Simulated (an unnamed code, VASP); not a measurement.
# H23C35 (amorphous C:H with 40 at. % H) in two plane-wave programs, part 2 of 2

Wanted: the spread between two codes on one cell, functional and k mesh. Of the first pair: The structure shown is the start of the unnamed-code relaxation below; VASP solves that cell, so the two are compared at the walk's first step.

VASP 6.6.1 and the unnamed code.

So far: Starting point; the unnamed code: relaxation, PBE with D3(BJ); VASP: single point, PBE with D3(BJ), start cell, pair 1.

## Step 4: Differences

Known differences besides the potentials themselves: the cutoff is 420 eV in the unnamed code and 520 eV in VASP (PREC = Accurate, projectors in real space). Total energies have different zeros and are not compared.

Forces on 10 of the 116 atoms, those with the largest forces and the largest differences (eV/Å; atoms numbered as in POSCAR):

```csv
atom,"unnamed code x, y, z","VASP x, y, z"
C3,"0.100, 0.682, -1.949","0.074, 0.683, -1.965"
C5,"-0.734, -1.686, -1.169","-0.737, -1.699, -1.161"
C10,"-0.573, -0.945, -1.809","-0.592, -0.929, -1.823"
C12,"1.121, 0.515, 1.611","1.112, 0.509, 1.592"
C13,"-1.871, 0.924, -0.393","-1.869, 0.931, -0.420"
C18,"0.002, 0.110, -0.139","-0.022, 0.113, -0.178"
C21,"-0.728, -0.068, 2.217","-0.686, -0.071, 2.222"
C53,"1.599, 0.304, -2.433","1.595, 0.300, -2.420"
C63,"-1.689, -0.460, 0.637","-1.678, -0.504, 0.627"
C70,"-0.205, -0.365, -0.057","-0.165, -0.366, -0.019"
```

The forces differ by 13 meV/Å r.m.s., which is 2.5 % of the r.m.s. force of 0.525 eV/Å (both taken over all components).

## Step 5: unnamed code: relaxation, PBE with D3(BJ)

This run makes the geometry at which the two programs are then compared. The cell compared in this pair holds 995.24 Å³, against 1029.44 Å³ for the pair before.

The structure compared here is the end of the unnamed-code relaxation.

This is the run of step 2 again, met here at its other cell.

## Step 6: VASP: single point, PBE with D3(BJ), relaxed cell, pair 2

The same cell, functional, mesh and smearing now go to VASP, with its own data sets.

Input file INCAR:

```
SYSTEM = H23C35
PREC = Accurate
ENCUT = 600
EDIFF = 1E-06
NELM = 120
ISMEAR = -1
SIGMA = 0.025
LREAL = Auto
ALGO = Normal
GGA = PE
IVDW = 12
NBANDS = 256
LORBIT = 11
LWAVE = .FALSE.
LCHARG = .FALSE.
ISIF = 2
LASPH = .TRUE.
GGA_COMPAT = .FALSE.
EFERMI = MIDGAP
NCORE = 4
```

Input file POSCAR:

```
H23C35
1.0
   10.2354480000     -0.3130770000     -0.1537450000
   -0.3130770000      9.1940430000      0.6839910000
   -0.1537450000      0.6839910000     10.6393750000
C H
70 46
Direct
    0.9185500000      0.3575700000      0.7371900000
    0.3650200000      0.0608100000      0.8868900000
    0.0874000000      0.6482700000      0.7330100000
    0.4919400000      0.6653000000      0.2067500000
    0.9248100000      0.2404400000      0.6695600000
    0.8524700000      0.5020100000      0.6968500000
    0.4985300000      0.4536800000      0.0684000000
    0.9406100000      0.6144700000      0.7659300000
    0.5598600000      0.7813500000      0.9716200000
    0.1190000000      0.6154000000      0.5110100000
    0.6342100000      0.3697100000      0.0659300000
    0.9389100000      0.8915800000      0.8259600000
    0.7242300000      0.2919700000      0.4156000000
    0.5108600000      0.6413700000      0.5993800000
    0.6328600000      0.2811500000      0.9577900000
    0.4101600000      0.2444000000      0.2842500000
    0.4824100000      0.8323500000      0.8659200000
    0.7643900000      0.4665800000      0.0771500000
    0.6989400000      0.3730500000      0.2859600000
    0.5190200000      0.4753800000      0.6350700000
    0.1608500000      0.6201900000      0.8398400000
    0.2630500000      0.9099400000      0.6398900000
    0.8120000000      0.9121200000      0.2961600000
    0.5961300000      0.3054300000      0.8310100000
    0.9724500000      0.2135100000      0.4573200000
    0.1039600000      0.5108300000      0.1946000000
    0.8676200000      0.7507100000      0.7981000000
    0.3142500000      0.4905100000      0.4756400000
    0.3641900000      0.8373400000      0.0515700000
    0.6357900000      0.3090600000      0.5162000000
[... 80 atom lines left out ...]
    0.4263000000      0.6943700000      0.2775900000
    0.4881100000      0.6647300000      0.4978800000
    0.8073500000      0.0230700000      0.3211300000
    0.0966600000      0.7057300000      0.0617700000
    0.7285700000      0.9527200000      0.5616700000
    0.0258600000      0.0805300000      0.8873000000
```

Input file KPOINTS:

```
Automatic mesh
0
Gamma
1 1 1
0 0 0
```

Potentials, in the order of the species: C and H (PBE family, release 64).

Started as:

```sh
mpirun -np 16 vasp_gam
```

Numbers of over 12 decimals in the logs are rounded to 6 here.

What it wrote:

```text
[... set-up lines as in an earlier step ...]
 entering main loop
       N       E                     dE             d eps       ncg     rms          rms(c)
DAV:   1     0.225990216170E+04    0.22599E+04   -0.18974E+05   520   0.136E+03
DAV:   2    -0.584157498477E+03   -0.28441E+04   -0.26499E+04   640   0.299E+02
DAV:   3    -0.826753797289E+03   -0.24260E+03   -0.23862E+03   640   0.855E+01
DAV:   4    -0.832870721415E+03   -0.61169E+01   -0.60852E+01   648   0.148E+01
[...]
DAV:  19    -0.772076266879E+03    0.96749E-05   -0.15330E-04   592   0.137E-02    0.988E-03
DAV:  20    -0.772076266575E+03    0.30319E-06   -0.16442E-05   608   0.611E-03    0.322E-03
DAV:  21    -0.772076267345E+03   -0.76905E-06   -0.15738E-06   424   0.286E-03
   1 F= -.78294018E+03 E0= -.78293614E+03  d E =-.807487E-02
```

OUTCAR, selected parts (step 6):

```text
  FREE ENERGIE OF THE ION-ELECTRON SYSTEM (eV)
  ---------------------------------------------------
  free  energy   TOTEN  =      -782.9401751614 eV

  energy  without entropy=     -782.9321002934  energy(sigma->0) =     -782.93613773
```

The run ends at a pressure of -0.04 GPa, with forces up to 0.056 eV/Å.

## Step 7: Side by side

What differs besides the data sets and the points named for the pairs above, as far as they apply: the cutoff is 420 eV in the unnamed code and 600 eV in VASP (PREC = Accurate, projectors in real space). Total energies have different zeros and are not compared.

Compared:

| quantity | unnamed code | VASP | difference |
| --- | --- | --- | --- |
| pressure (GPa) | 0.00 | -0.04 | +0.05 |
| gap on the k mesh (eV) | 0.208 | 0.208 | 0.000 |

The largest component of a force difference here is 47 meV/Å. A gap on the mesh is an upper bound, since the band edges may lie between its points.

## Step 8: Summary of results

```json
{
 "r.m.s. force difference (single point, PBE with D3(BJ), start cell, pair 1)": "2.5 % of the r.m.s. force",
 "r.m.s. force difference (single point, PBE with D3(BJ), relaxed cell, pair 2)": "12 meV/Å"
}
```

The r.m.s. force difference is 12 meV/Å (single point, PBE with D3(BJ), relaxed cell, pair 2), at about the 12 meV/Å picked in this series as the mark of a large difference. What causes the difference of the single point, PBE with D3(BJ), relaxed cell, pair 2 pair stays open here. Such differences can come from data sets, numerical settings and the points named under the comparisons, not from the functional's error against experiment.

[Lines on the potential files, build, host, timing and source positions are cut from VASP's logs without a mark.]

[Logs are printed without paths, hosts, clocks, repeated set-up lines and the standing remarks that a program may print on its own settings, such as how far it seeks lower states.]

[Hosts, paths, dates, database ids (printed as entryN), source tags and the programs' standing remarks are cut or masked in the printed files.]

[VASP runs that did not converge can be left out without a line of their own.]
